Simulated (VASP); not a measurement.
# CeCo3B2 (P1) in VASP: single point with PBE

Aim: the single point of CeCo3B2 with PBE.

Program: VASP 6.6.1. These are calculated values, not measurements. Logs are shortened: lines on timing, memory, paths and dates and some standing lists are left out, and cuts for length are marked.

**1. The cell of the first run**

The typed cell holds 6 atoms: a = 5.096 Å, b = 4.882 Å, c = 3.174 Å, α = 89.16°, β = 88.34°, γ = 61.47°.

**2. Single point, PBE, collinear spin, ferromagnetic start**

File INCAR:

```
  PREC = Accurate
  ENCUT = 520
  EDIFF = 1E-7
  ISMEAR = 0
  SIGMA = 0.0319
  LREAL = False
  LASPH = True
  NELM = 150
  ALGO = Normal
  ISIF = 2
  LWAVE = False
  LCHARG = False
  ISPIN = 2
  MAGMOM = 3 3 3 0 0 1
  LORBIT = 11
  LMAXMIX = 6
  GGA = PE
  NBANDS = 36
```

File KPOINTS:

```
Automatic mesh
0
Gamma
  4 4 6
  0.5 0 0
```

File POSCAR:

```
CeCo3B2
1.0
    2.6561810000      4.3480950000      0.0750570000
   -2.4448460000      4.2260810000      0.0370500000
    0.0228140000      0.0388530000      3.1735120000
Co B Ce
3 2 1
Direct
    0.4855090000      0.5241670000      0.5286190000
    0.4872320000      0.0427600000      0.5752900000
    0.9667960000      0.4663390000      0.5356060000
    0.3483290000      0.2758250000      0.9609620000
    0.6461150000      0.6989160000      0.9762370000
    0.9622950000      0.9953320000      0.0350290000
```

Potentials or basis: VASP PAW PBE potentials, release 64 (Co, B, Ce).

On the command line:

```console
$ cat potpaw_PBE.64/Co/POTCAR potpaw_PBE.64/B/POTCAR potpaw_PBE.64/Ce/POTCAR > POTCAR
$ mpirun -np 1 vasp_std > vasp.out
```

OUTCAR:

```text
PREC = Accurate
   ENCUT = 520
   EDIFF = 1E-7
   ISMEAR = 0
   LREAL = False
   LASPH = True
   NELM = 150
   ISIF = 2
   ISPIN = 2
   LORBIT = 11
   GGA = PE

 ion  position               nearest neighbor table
   1  0.486  0.524  0.529-   5 2.05   4 2.13   5 2.24   3 2.33   2 2.35   4 2.48   2 2.54   3 2.79
                             6 2.99   6 3.00   6 3.02   6 3.04
   2  0.487  0.043  0.575-   4 1.59   5 1.95   4 2.20   1 2.35   5 2.41   3 2.47   1 2.54   3 2.71
                             6 2.78   6 2.84   6 3.11
   3  0.967  0.466  0.536-   5 2.01   4 2.20   1 2.33   5 2.33   4 2.47   2 2.47   2 2.71   6 2.78
                             1 2.79   6 2.82   6 3.00   6 3.04
   4  0.348  0.276  0.961-   2 1.59   1 2.13   2 2.20   3 2.20   3 2.47   1 2.48
   5  0.646  0.699  0.976-   2 1.95   3 2.01   1 2.05   1 2.24   3 2.33   2 2.41   6 2.64
   6  0.962  0.995  0.035-   5 2.64   2 2.78   3 2.78   3 2.82   2 2.84   1 2.99   1 3.00   3 3.00
                             1 3.02   3 3.04   1 3.04   2 3.11

  Warning from LATTYP: Got some problem with cell dimensions!
  Tried to take original basis but could not verify dimensions!
  LATTYP: Found a triclinic cell.
 ALAT       =     5.1026275979
 B/A-ratio  =     1.6833946688
 C/A-ratio  =     0.6219995019
 COS(alpha) =     0.0005771060
 COS(beta)  =     0.0149263893
 COS(gamma) =     0.8667759548

  Lattice vectors:

 A1 = (  -5.1010270000,  -0.1220140000,  -0.0380070000)
 A2 = (  -7.5458730000,   4.1040670000,  -0.0009570000)
 A3 = (  -0.0228140000,  -0.0388530000,  -3.1735120000)

Analysis of symmetry for initial positions (statically):
=====================================================================
 Subroutine PRICEL returns:
 Original cell was already a primitive cell.

 Routine SETGRP: Setting up the symmetry group for a
 triclinic supercell.

 Subroutine GETGRP returns: Found  1 space group operations
 (whereof  1 operations were pure point group operations)
 out of a pool of  2 trial point group operations.

The static configuration has the point symmetry C_1 .

Analysis of symmetry for dynamics (positions and initial velocities):
=====================================================================
 Subroutine PRICEL returns:
 Original cell was already a primitive cell.

 Routine SETGRP: Setting up the symmetry group for a
 triclinic supercell.

 Subroutine GETGRP returns: Found  1 space group operations
 (whereof  1 operations were pure point group operations)
 out of a pool of  2 trial point group operations.

The dynamic configuration has the point symmetry C_1 .

Analysis of structural, dynamic, and magnetic symmetry:
=====================================================================
 Subroutine PRICEL returns:
 Original cell was already a primitive cell.

 Routine SETGRP: Setting up the symmetry group for a
 triclinic supercell.

 Subroutine GETGRP returns: Found  1 space group operations
 (whereof  1 operations were pure point group operations)
 out of a pool of  2 trial point group operations.

The overall configuration has the point symmetry C_1 .

 Subroutine INISYM returns: Found  1 space group operations
 (whereof  1 operations are pure point group operations),
 and found     1 'primitive' translations

----------------------------------------------------------------------------------------

                                     Primitive cell

  volume of cell :      69.3447

  direct lattice vectors                    reciprocal lattice vectors
     2.656181000  4.348095000  0.075057000     0.193382955  0.111898898 -0.002760174
    -2.444846000  4.226081000  0.037050000    -0.198945547  0.121533618 -0.000057728
     0.022814000  0.038853000  3.173512000    -0.002251074 -0.004065406  0.315174264

  length of vectors
     5.095768950  4.882458938  3.173831824     0.223441154  0.233130338  0.315208521

  position of ions in fractional coordinates (direct lattice)
     0.485509000  0.524167000  0.528619000
     0.487232000  0.042760000  0.575290000
     0.966796000  0.466339000  0.535606000
     0.348329000  0.275825000  0.960962000
     0.646115000  0.698916000  0.976237000
[... 65 lines left out ...]
   number of dos      NEDOS =    301   number of ions     NIONS =      6
   total plane-waves  NPLWV =  34560
   dimension x,y,z NGX =    40 NGY =   36 NGZ =   24
   dimension x,y,z NGXF=    80 NGYF=   72 NGZF=   48
   ions per type =               3   2   1
   NGX,Y,Z   is equivalent  to a cutoff of  13.05, 12.26, 12.57 a.u.
   NGXF,Y,Z  is equivalent  to a cutoff of  26.10, 24.52, 25.14 a.u.
 SYSTEM =  unknown system
   PREC   = accura    normal or accurate (medium, high low for compatibility)
   ISTART =      0    job   : 0-new  1-cont  2-samecut
   ICHARG =      2    charge: 1-file 2-atom 10-const
   ISPIN  =      2    spin polarized calculation?
   LNONCOLLINEAR =      F non collinear calculations
   LSORBIT =      F    spin-orbit coupling
   LASPH  =      T    aspherical Exc in radial PAW
   ENCUT  =  520.0 eV  38.22 Ry    6.18 a.u.   9.47  9.08  5.90*2*pi/ulx,y,z
   NELM   =    150;   NELMIN=  2; NELMDL= -5     # of ELM steps
   EDIFF  = 0.1E-06   stopping-criterion for ELM
   LREAL  =      F    real-space projection
   EDIFFG = 0.1E-05   stopping-criterion for IOM
   NSW    =      0    number of steps for IOM
   IBRION =     -1    ionic relax: 0-MD 1-quasi-New 2-CG
   NFREE  =      0    steps in history (QN), initial steepest desc. (CG)
   ISIF   =      2    stress and relaxation
   ISYM   =      2    0-nonsym 1-usesym 2-fastsym
   POTIM  = 0.5000    time-step for ionic-motion
   TEBEG  =    0.0;   TEEND  =   0.0 temperature during run
   PSTRESS=    0.0 pullay stress
   NELECT =      45.0000    total number of electrons
   NUPDOWN=      -1.0000    fix difference up-down
   EMIN   =  10.00;   EMAX   =-10.00  energy-range for DOS
   EFERMI =   0.00;   METHOD = LEGACY
   ISMEAR =     0;   SIGMA  =   0.03  broadening in eV -4-tet -1-fermi 0-gaus
   EFERMI_NEDOS =   21; number of points for ismear=-14 and -15
   IALGO  =     38    algorithm
   IMIX   =      4    mixing-type and parameters
     AMIX     =   0.40;   BMIX     =  1.00
     AMIX_MAG =   1.60;   BMIX_MAG =  1.00
  volume/ion in A,a.u.               =      11.56        77.99
  Fermi-wavevector in a.u.,A,eV,Ry     =   1.417342  2.678388 27.332172  2.008858
  Thomas-Fermi vector in A             =   2.538582
   LORBIT       =     11    0 simple, 1 ext, 2 COOP (PROOUT), +10 PAW based schemes
   GGA     = PE    functional components
   LHFCALC =     F    Hartree Fock is set to
   AEXX    =    0.0000 exact exchange contribution
   IVDW    =     0    specifies the selected vdW correction
   LEPSILON=     F    determine dielectric tensor
   LRPA    =     F    only Hartree local field effects (RPA)
 spin polarized calculation
 Gauss-broadening in eV      SIGMA  =   0.03
  energy-cutoff  :      520.00
  volume of cell :       69.34
 maximum number of plane-waves:      1882
 NGX is ok and might be reduce to    40
   NGX = 19   NGY = 19   NGZ = 11

 number of electron      45.0000008 magnetization      -0.0000384

 number of electron      45.0000008 magnetization       0.0000572

 Free energy of the ion-electron system (eV)
  ---------------------------------------------------
  ext. energy  EPLUGINS =         0.00000000
  ---------------------------------------------------
  free energy    TOTEN  =       -40.92491716 eV

  energy without entropy =      -40.92248823  energy(sigma->0) =      -40.92370269

 E-fermi :   9.7532     XC(G=0): -12.6592

 val. band max:        9.7455745426   @ k =  -0.1250  -0.2500   0.3333
 cond. band min:       9.7597325715   @ k =   0.1250   0.0000   0.0000
 fundamental gap:      0.0141580289
 Fermi energy:         9.7532037569

 spin component 1

 k-point     1 :       0.1250    0.0000    0.0000
  band No.  band energies     occupation
      1     -24.5911      1.00000
      2      -7.5999      1.00000
      3      -7.4681      1.00000
      4      -6.3244      1.00000
      5      -0.4841      1.00000
      6       3.0747      1.00000
[... 877 lines left out ...]
     33      11.6468      0.00000
     34      12.5728      0.00000

 [... further k-points ...]

 spin component 2

 k-point     1 :       0.1250    0.0000    0.0000
  band No.  band energies     occupation
      1     -24.5911      1.00000
      2      -7.5999      1.00000
      3      -7.4681      1.00000
      4      -6.3244      1.00000
      5      -0.4841      1.00000
      6       3.0747      1.00000
[... 877 lines left out ...]
     33      11.6468      0.00000
     34      12.5728      0.00000

 [... further k-points ...]

 [bands above 34 left out]

------------------------ aborting loop because EDIFF is reached ----------------------------------------

  FORCE on cell =-STRESS in cart. coord.  units (eV):
  Direction    XX          YY          ZZ          XY          YZ          ZX
  --------------------------------------------------------------------------------------
  -------------------------------------------------------------------------------------
  Total        1.7073054      3.9854917      4.1828620     -1.9397681      1.6429838     -5.6933220
  in kB       39.4465149     92.0829741     96.6431255    -44.8174593     37.9603940   -131.5416173
  external PRESSURE =      76.0575382 kB  Pullay stress =       0.0000000 kB

 VOLUME and BASIS-vectors are now :
 -----------------------------------------------------------------------------
  energy-cutoff  :      520.00
  volume of cell :       69.34
      direct lattice vectors                 reciprocal lattice vectors
     2.656181000  4.348095000  0.075057000     0.193382955  0.111898898 -0.002760174
    -2.444846000  4.226081000  0.037050000    -0.198945547  0.121533618 -0.000057728
     0.022814000  0.038853000  3.173512000    -0.002251074 -0.004065406  0.315174264

 POSITION                                       TOTAL-FORCE (eV/Angst)
 -----------------------------------------------------------------------------------
      0.02015      4.34675      1.73344        -1.029468     -0.626602     -0.481156
      1.20276      2.32159      1.86384         4.939031     -3.263918     -6.960170
      1.44008      6.19532      1.78959        -0.074478      2.084158     -0.784181
      0.27280      2.71756      3.08599        -5.197193      2.242961      6.557833
      0.02973      5.80097      3.17249         0.533312     -1.751616      1.367544
      0.12340      8.39186      0.22027         0.828796      1.315016      0.300130
 -----------------------------------------------------------------------------------
    total drift:                               -0.000083      0.000148     -0.000728

  FREE ENERGIE OF THE ION-ELECTRON SYSTEM (eV)
  ---------------------------------------------------
  free  energy   TOTEN  =       -40.9249171595 eV

  energy  without entropy=      -40.9224882286  energy(sigma->0) =      -40.92370269

 total charge

# of ion       s       p       d       f       tot
--------------------------------------------------
    1        0.475   0.533   7.412   0.000   8.420
    2        0.599   0.734   7.640   0.000   8.972
    3        0.478   0.505   7.418   0.000   8.401
    4        0.755   1.148   0.000   0.000   1.903
    5        0.714   1.060   0.000   0.000   1.774
    6        2.070   5.683   1.088   1.018   9.860
--------------------------------------------------
tot          5.091   9.662  23.559   1.018  39.331

 magnetization (x)

# of ion       s       p       d       f       tot
--------------------------------------------------
    1        0.000   0.000   0.000   0.000   0.000
    2        0.000   0.000   0.000   0.000   0.000
    3       -0.000  -0.000  -0.000   0.000  -0.000
    4       -0.000   0.000   0.000   0.000   0.000
    5        0.000   0.000   0.000   0.000   0.000
    6        0.000  -0.000  -0.000  -0.000  -0.000
--------------------------------------------------
tot          0.000   0.000   0.000  -0.000   0.000
```

Wall time 11 min (1 thread of AMD EPYC 7R13 (Zen 3), shared host); peak memory 0.32 GiB.

What came out:

```
Free energy                                           : -40.9249 eV
Pressure                                              : 7.6 GPa
Largest force                                         : 9.137 eV/Å
Net moment                                            : 0.00 μB per cell
Valence electrons inside the program's atomic spheres : Co 8.42, 8.97, 8.40; B 1.90, 1.77; Ce 9.86
```

Forces on the atoms (eV/Å):
```
Co  -1.029 -0.627 -0.481
Co   4.939 -3.264 -6.960
Co  -0.074  2.084 -0.784
B   -5.197  2.243  6.558
B    0.533 -1.752  1.368
Ce   0.829  1.315  0.300
```

Stress tensor (GPa, compression positive):
```
  3.94  -4.48 -13.15
 -4.48   9.21   3.80
-13.15   3.80   9.66
```

Levels at points of the mesh, in eV from the Fermi level:
Spin up:
| k point | band 18 | band 19 | band 20 | band 21 | band 22 | band 23 | band 24 | band 25 | band 26 | band 27 |
| --- | --- | --- | --- | --- | --- | --- | --- | --- | --- | --- |
| (0.12, 0.00, 0.00) | -0.79 | -0.70 | -0.61 | -0.21 | 0.01 | 0.22 | 0.41 | 0.54 | 0.62 | 0.71 |
Spin down:
```csv
k point,band 20,band 21,band 22,band 23,band 24,band 25
"(0.12, 0.00, 0.00)",-0.61,-0.21,0.01,0.22,0.41,0.54
```

Caveat: the k points lie up to 0.37 Å⁻¹ apart, so energies, pressures and gaps hold an error of the mesh; the magnetic or orbital state may not be the lowest; the starting moments collapsed, and a magnetic state may lie lower; atoms lie so close that the PAW spheres overlap strongly, which falsifies energies and pressures; spin-orbit coupling is left out, which moves the levels of the heavy elements; without U or exact exchange the f levels are misplaced, which can shift volumes; forces of over 1 eV/Å act on the atoms, so gaps and moduli don't describe the material at rest. The state reached can hang on the start; a lower one may exist.
